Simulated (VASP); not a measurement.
# Si3P4 (Pmn2_1) in VASP: density of states with PBE

Aim: the density of states of Si3P4 with PBE.

All numbers are computed with VASP 6.6.1; they aren't measurements. Logs are shortened: lines on timing, memory, paths and dates and some standing lists are left out, and cuts for length are marked.

### Step 1. Starting point

It takes space group Pmn2_1 (No. 31, orthorhombic). Conventional cell: a = 7.211 Å, b = 6.271 Å, c = 5.989 Å, α = 90.00°, β = 90.00°, γ = 90.00°. Si (site symmetry m) is surrounded by 4 P at 2.26 to 2.29 Å. Si (site symmetry 1) has 4 P at 2.26 to 2.30 Å as nearest neighbours. P (site symmetry m) is surrounded by 3 Si at 2.29 Å. P (site symmetry m) has 3 Si at 2.28 to 2.29 Å as nearest neighbours. P (site symmetry 1) is surrounded by 3 Si at 2.26 to 2.30 Å.

The cell was built by a generator and needn't be a form met in nature.

### Step 2. Density of states, PBE

Input file POSCAR:

```
Si3P4
1.0
    7.2110100000      0.0000000000      0.0000000000
    0.0000000000      6.2707900000      0.0000000000
    0.0000000000      0.0000000000      5.9887800000
Si P
6 8
Direct
    0.5000000000      0.1758770000      0.5088920000
    0.7484470000      0.6630680000      0.5109190000
    0.2515530000      0.6630680000      0.5109190000
    0.0000000000      0.8241230000      0.0088920000
    0.7515530000      0.3369320000      0.0109190000
    0.2484470000      0.3369320000      0.0109190000
    0.5000000000      0.8396200000      0.3609780000
    0.0000000000      0.8504970000      0.3906820000
    0.2297210000      0.3209050000      0.3934340000
    0.7702790000      0.3209050000      0.3934340000
    0.0000000000      0.1603800000      0.8609780000
    0.5000000000      0.1495030000      0.8906820000
    0.2702790000      0.6790950000      0.8934340000
    0.7297210000      0.6790950000      0.8934340000
```

Input file INCAR.step1:

```
  ALGO = Fast
  EDIFF = 1E-6
  ENCUT = 520
  GGA = PE
  ISIF = 2
  ISMEAR = 0
  KPAR = 4
  LASPH = T
  LCHARG = T
  LREAL = F
  LWAVE = F
  NBANDS = 45
  NELM = 100
  PREC = Accurate
  SIGMA = 0.1
```

Input file KPOINTS.step1:

```
k-points
0
Gamma
  4 4 4
```

Input file INCAR.step2:

```
  ALGO = Fast
  EDIFF = 1E-6
  ENCUT = 520
  GGA = PE
  ICHARG = 11
  ISIF = 2
  ISMEAR = -5
  KPAR = 4
  LASPH = T
  LCHARG = F
  LORBIT = 10
  LREAL = F
  LWAVE = F
  NBANDS = 45
  NEDOS = 2001
  NELM = 100
  PREC = Accurate
  SIGMA = 0.1
```

Input file KPOINTS.step2:

```
k-points
0
Gamma
  6 6 6
```

Potentials or basis: VASP PAW PBE potentials, release 64 (Si, P).

Launch:

```bash
cat potpaw_PBE.64/Si/POTCAR potpaw_PBE.64/P/POTCAR > POTCAR
cp INCAR.step1 INCAR
cp KPOINTS.step1 KPOINTS
mpirun -np 4 vasp_std > vasp.out
cp INCAR.step2 INCAR
cp KPOINTS.step2 KPOINTS
mpirun -np 4 vasp_std > vasp.out
```

OUTCAR:

```text
EDIFF = 1E-6
   ENCUT = 520
   GGA = PE
   ICHARG = 11
   ISIF = 2
   ISMEAR = -5
   LASPH = T
   LORBIT = 10
   LREAL = F
   NELM = 100
   PREC = Accurate

 ion  position               nearest neighbor table
   1  0.500  0.176  0.509-   9 2.26  10 2.26   7 2.29  12 2.29
   2  0.748  0.663  0.511-  10 2.26   8 2.28   7 2.29  14 2.30
   3  0.252  0.663  0.511-   9 2.26   8 2.28   7 2.29  13 2.30
   4  0.000  0.824  0.009-  13 2.26  14 2.26  11 2.29   8 2.29
   5  0.752  0.337  0.011-  14 2.26  12 2.28  11 2.29  10 2.30
   6  0.248  0.337  0.011-  13 2.26  12 2.28  11 2.29   9 2.30
   7  0.500  0.840  0.361-   1 2.29   2 2.29   3 2.29
   8  0.000  0.850  0.391-   2 2.28   3 2.28   4 2.29
   9  0.230  0.321  0.393-   1 2.26   3 2.26   6 2.30
  10  0.770  0.321  0.393-   1 2.26   2 2.26   5 2.30
  11  0.000  0.160  0.861-   4 2.29   5 2.29   6 2.29
  12  0.500  0.150  0.891-   5 2.28   6 2.28   1 2.29
  13  0.270  0.679  0.893-   4 2.26   6 2.26   3 2.30
  14  0.730  0.679  0.893-   4 2.26   5 2.26   2 2.30

  LATTYP: Found a simple orthorhombic cell.
 ALAT       =     5.9887800000
 B/A-ratio  =     1.0470897245
 C/A-ratio  =     1.2040866420

  Lattice vectors:

 A1 = (   0.0000000000,   0.0000000000,  -5.9887800000)
 A2 = (   0.0000000000,   6.2707900000,   0.0000000000)
 A3 = (   7.2110100000,   0.0000000000,   0.0000000000)

Analysis of symmetry for initial positions (statically):
=====================================================================
 Subroutine PRICEL returns:
 Original cell was already a primitive cell.

 Routine SETGRP: Setting up the symmetry group for a
 simple orthorhombic supercell.

 Subroutine GETGRP returns: Found  4 space group operations
 (whereof  2 operations were pure point group operations)
 out of a pool of  8 trial point group operations.

The static configuration has the point symmetry C_1h.
 The point group associated with its full space group is C_2v.

Analysis of symmetry for dynamics (positions and initial velocities):
=====================================================================
 Subroutine PRICEL returns:
 Original cell was already a primitive cell.

 Routine SETGRP: Setting up the symmetry group for a
 simple orthorhombic supercell.

 Subroutine GETGRP returns: Found  4 space group operations
 (whereof  2 operations were pure point group operations)
 out of a pool of  8 trial point group operations.

The dynamic configuration has the point symmetry C_1h.
 The point group associated with its full space group is C_2v.

 Subroutine INISYM returns: Found  4 space group operations
 (whereof  2 operations are pure point group operations),
 and found     1 'primitive' translations

----------------------------------------------------------------------------------------

                                     Primitive cell

  volume of cell :     270.8050

  direct lattice vectors                    reciprocal lattice vectors
     7.211010000  0.000000000  0.000000000     0.138676829  0.000000000  0.000000000
     0.000000000  6.270790000  0.000000000     0.000000000  0.159469541  0.000000000
     0.000000000  0.000000000  5.988780000     0.000000000  0.000000000  0.166978917

  length of vectors
     7.211010000  6.270790000  5.988780000     0.138676829  0.159469541  0.166978917

  position of ions in fractional coordinates (direct lattice)
     0.500000000  0.175877000  0.508892000
     0.748447000  0.663068000  0.510919000
     0.251553000  0.663068000  0.510919000
     0.000000000  0.824123000  0.008892000
     0.751553000  0.336932000  0.010919000
     0.248447000  0.336932000  0.010919000
     0.500000000  0.839620000  0.360978000
     0.000000000  0.850497000  0.390682000
     0.229721000  0.320905000  0.393434000
     0.770279000  0.320905000  0.393434000
     0.000000000  0.160380000  0.860978000
     0.500000000  0.149503000  0.890682000
     0.270279000  0.679095000  0.893434000
     0.729721000  0.679095000  0.893434000

  ion indices of the primitive-cell ions
   primitive index   ion index
                 1           1
                 2           2
                 3           3
                 4           4
                 5           5
                 6           6
                 7           7
                 8           8
                 9           9
                10          10
                11          11
                12          12
                13          13
                14          14

----------------------------------------------------------------------------------------

 KPOINTS: k-points

Automatic generation of k-mesh.
 Grid dimensions read from file:
 generate k-points for:    6    6    6

 Generating k-lattice:

  Cartesian coordinates                     Fractional coordinates (reciprocal lattice)
     0.023112805  0.000000000  0.000000000     0.166666667  0.000000000  0.000000000
     0.000000000  0.026578257  0.000000000     0.000000000  0.166666667  0.000000000
     0.000000000  0.000000000  0.027829820     0.000000000  0.000000000  0.166666667

  Length of vectors
     0.023112805  0.026578257  0.027829820

  Shift w.r.t. Gamma in fractional coordinates (k-lattice)
     0.000000000  0.000000000  0.000000000

 TETIRR: Found    648 inequivalent tetrahedra from     1296

 Subroutine IBZKPT returns following result:
 ===========================================

 Found     64 irreducible k-points:

 Following reciprocal coordinates:
            Coordinates               Weight
  0.000000  0.000000  0.000000      1.000000
  0.166667  0.000000  0.000000      2.000000
  0.333333  0.000000  0.000000      2.000000
  0.500000  0.000000  0.000000      1.000000
  0.000000  0.166667  0.000000      2.000000
  0.166667  0.166667  0.000000      4.000000
[... 16 lines left out ...]
  0.333333  0.166667  0.166667      8.000000
  0.500000  0.166667  0.166667      4.000000
 [... further k-points ...]
   k-points           NKPTS =     64   k-points in BZ     NKDIM =     64   number of bands    NBANDS=     45
   number of dos      NEDOS =   2001   number of ions     NIONS =     14
   total plane-waves  NPLWV = 124416
   dimension x,y,z NGX =    54 NGY =   48 NGZ =   48
   dimension x,y,z NGXF=   108 NGYF=   96 NGZF=   96
   ions per type =               6   8
   NGX,Y,Z   is equivalent  to a cutoff of  12.45, 12.73, 13.32 a.u.
   NGXF,Y,Z  is equivalent  to a cutoff of  24.90, 25.45, 26.65 a.u.
 SYSTEM =  unknown system
   PREC   = accura    normal or accurate (medium, high low for compatibility)
   ISTART =      0    job   : 0-new  1-cont  2-samecut
   ICHARG =     11    charge: 1-file 2-atom 10-const
   ISPIN  =      1    spin polarized calculation?
   LNONCOLLINEAR =      F non collinear calculations
   LSORBIT =      F    spin-orbit coupling
   LASPH  =      T    aspherical Exc in radial PAW
   ENCUT  =  520.0 eV  38.22 Ry    6.18 a.u.  13.41 11.66 11.14*2*pi/ulx,y,z
   NELM   =    100;   NELMIN=  2; NELMDL=  0     # of ELM steps
   EDIFF  = 0.1E-05   stopping-criterion for ELM
   LREAL  =      F    real-space projection
   EDIFFG = 0.1E-04   stopping-criterion for IOM
   NSW    =      0    number of steps for IOM
   IBRION =     -1    ionic relax: 0-MD 1-quasi-New 2-CG
   NFREE  =      0    steps in history (QN), initial steepest desc. (CG)
   ISIF   =      2    stress and relaxation
   ISYM   =      2    0-nonsym 1-usesym 2-fastsym
   POTIM  = 0.5000    time-step for ionic-motion
   TEBEG  =    0.0;   TEEND  =   0.0 temperature during run
   PSTRESS=    0.0 pullay stress
   NELECT =      64.0000    total number of electrons
   NUPDOWN=      -1.0000    fix difference up-down
   EMIN   =  10.00;   EMAX   =-10.00  energy-range for DOS
   EFERMI =   0.00;   METHOD = LEGACY
   ISMEAR =    -5;   SIGMA  =   0.10  broadening in eV -4-tet -1-fermi 0-gaus
   EFERMI_NEDOS =   21; number of points for ismear=-14 and -15
   IALGO  =     68    algorithm
   IMIX   =      4    mixing-type and parameters
     AMIX     =   0.40;   BMIX     =  1.00
     AMIX_MAG =   1.60;   BMIX_MAG =  1.00
  volume/ion in A,a.u.               =      19.34       130.53
  Fermi-wavevector in a.u.,A,eV,Ry     =   1.012160  1.912705 13.938737  1.024468
  Thomas-Fermi vector in A             =   2.145253
   LORBIT       =     10    0 simple, 1 ext, 2 COOP (PROOUT), +10 PAW based schemes
   GGA     = PE    functional components
   LHFCALC =     F    Hartree Fock is set to
   AEXX    =    0.0000 exact exchange contribution
   IVDW    =     0    specifies the selected vdW correction
   LEPSILON=     F    determine dielectric tensor
   LRPA    =     F    only Hartree local field effects (RPA)
 non-spin polarized calculation
 RMM-DIIS sequential band-by-band and
 Fermi weights with tetrahedron method with Bloechl corrections
  energy-cutoff  :      520.00
  volume of cell :      270.81
 maximum number of plane-waves:      7318
 NGX is ok and might be reduce to    54

 number of electron      63.9999999 magnetization

 Free energy of the ion-electron system (eV)
  ---------------------------------------------------
  ext. energy  EPLUGINS =         0.00000000
  ---------------------------------------------------
  free energy    TOTEN  =       -77.15085661 eV

  energy without entropy =      -77.15085661  energy(sigma->0) =      -77.15085661

 E-fermi :   6.0782     XC(G=0):  -9.6683

 val. band max:        6.0695167185   @ k =   0.0000   0.0000   0.0000
 cond. band min:       6.5248543549   @ k =   0.0000   0.5000   0.0000
 fundamental gap:      0.4553376364
 Fermi energy:         6.0782130152

 k-point     1 :       0.0000    0.0000    0.0000
  band No.  band energies     occupation
      1      -7.7466      2.00000
      2      -5.9307      2.00000
      3      -5.8555      2.00000
      4      -5.7035      2.00000
      5      -4.7806      2.00000
      6      -4.3233      2.00000
[... 36 lines left out ...]
     43       9.4792      0.00000
     44       9.9107      0.00000

 k-point     2 :       0.1667    0.0000    0.0000
  band No.  band energies     occupation
      1      -7.6849      2.00000
      2      -6.3545      2.00000
      3      -5.6676      2.00000
      4      -5.4802      2.00000
      5      -4.6754      2.00000
      6      -4.3809      2.00000
[... 1026 lines left out ...]
 k-point    24 :       0.5000    0.1667    0.1667
  band No.  band energies     occupation
      1      -7.0466      2.00000
      2      -7.0460      2.00000
      3      -5.4480      2.00000
      4      -5.4310      2.00000
      5      -5.0634      2.00000
      6      -5.0416      2.00000
[... 36 lines left out ...]
     43      10.0098      0.00000
     44      10.1867      0.00000

 [... further k-points ...]

 [bands above 44 left out]

------------------------ aborting loop because EDIFF is reached ----------------------------------------

  FORCE on cell =-STRESS in cart. coord.  units (eV):
  Direction    XX          YY          ZZ          XY          YZ          ZX
  --------------------------------------------------------------------------------------
  -------------------------------------------------------------------------------------
  Total       -0.0752218      0.0114168      0.0679993      0.0000000      0.0000000      0.0000000
  in kB       -0.4450387      0.0675459      0.4023077      0.0000000      0.0000000      0.0000000
  external PRESSURE =       0.0082716 kB  Pullay stress =       0.0000000 kB

 VOLUME and BASIS-vectors are now :
 -----------------------------------------------------------------------------
  energy-cutoff  :      520.00
  volume of cell :      270.81
      direct lattice vectors                 reciprocal lattice vectors
     7.211010000  0.000000000  0.000000000     0.138676829  0.000000000  0.000000000
     0.000000000  6.270790000  0.000000000     0.000000000  0.159469541  0.000000000
     0.000000000  0.000000000  5.988780000     0.000000000  0.000000000  0.166978917

 POSITION                                       TOTAL-FORCE (eV/Angst)
 -----------------------------------------------------------------------------------
      3.60550      1.10289      3.04764         0.000000     -0.003170      0.001889
      5.39706      4.15796      3.05978        -0.000806      0.001673      0.001844
      1.81395      4.15796      3.05978         0.000806      0.001673      0.001844
      0.00000      5.16790      0.05325         0.000000      0.003170      0.001889
      5.41946      2.11283      0.06539         0.000806     -0.001673      0.001844
      1.79155      2.11283      0.06539        -0.000806     -0.001673      0.001844
      3.60550      5.26508      2.16182         0.000000      0.000926     -0.001367
      0.00000      5.33329      2.33971         0.000000     -0.000437     -0.005699
      1.65652      2.01233      2.35619        -0.006634     -0.002991      0.000744
      5.55449      2.01233      2.35619         0.006634     -0.002991      0.000744
      0.00000      1.00571      5.15621         0.000000     -0.000926     -0.001367
      3.60550      0.93750      5.33410         0.000000      0.000437     -0.005699
      1.94898      4.25846      5.35058         0.006634      0.002991      0.000744
      5.26203      4.25846      5.35058        -0.006634      0.002991      0.000744
 -----------------------------------------------------------------------------------
    total drift:                               -0.000000     -0.000000      0.000119

  FREE ENERGIE OF THE ION-ELECTRON SYSTEM (eV)
  ---------------------------------------------------
  free  energy   TOTEN  =       -77.1508566078 eV

  energy  without entropy=      -77.1508566078  energy(sigma->0) =      -77.15085661

 total charge

# of ion       s       p       d       tot
------------------------------------------
    1        0.740   0.871   0.000   1.611
    2        0.739   0.863   0.000   1.602
    3        0.739   0.863   0.000   1.602
    4        0.740   0.871   0.000   1.611
    5        0.739   0.863   0.000   1.602
    6        0.739   0.863   0.000   1.602
    7        1.055   1.468   0.000   2.524
    8        1.055   1.467   0.000   2.522
    9        1.061   1.465   0.000   2.526
   10        1.061   1.465   0.000   2.526
   11        1.055   1.468   0.000   2.524
   12        1.055   1.467   0.000   2.522
   13        1.061   1.465   0.000   2.526
   14        1.061   1.465   0.000   2.526
--------------------------------------------------
tot         12.901  16.925   0.000  29.826
```

It took 4.1 min on 4 MPI ranks of Intel Xeon Platinum 8488C (Sapphire Rapids), shared host; peak memory 0.68 GiB.

What came out:

```yaml
Valence_electrons_inside_the_program's_atomic_spheres: Si 1.61, 1.60; P 2.52, 2.53
```

States per cell in windows of 1 eV (zero at the valence-band top; states under -8 eV left out):
```
from (eV)  total  P7_p  P11_p  P8_p  P12_p  P9_p  P10_p
     -8.0   4.31  0.06   0.06  0.07   0.07  0.07   0.07
     -7.0   2.38  0.04   0.04  0.04   0.04  0.04   0.04
     -6.0   4.57  0.10   0.10  0.10   0.10  0.12   0.12
     -5.0   7.41  0.20   0.20  0.21   0.21  0.21   0.21
     -4.0   9.12  0.29   0.29  0.29   0.29  0.31   0.31
     -3.0   5.60  0.23   0.23  0.24   0.24  0.18   0.18
     -2.0   7.55  0.32   0.32  0.30   0.30  0.24   0.24
     -1.0   4.36  0.18   0.18  0.15   0.15  0.22   0.22
      0.0   0.60  0.01   0.01  0.01   0.01  0.01   0.01
      1.0   6.25  0.08   0.08  0.10   0.10  0.09   0.09
      2.0   9.05  0.16   0.16  0.15   0.15  0.14   0.14
      3.0   8.96  0.15   0.15  0.14   0.14  0.15   0.15
      4.0   1.11  0.02   0.02  0.02   0.02  0.02   0.02
```
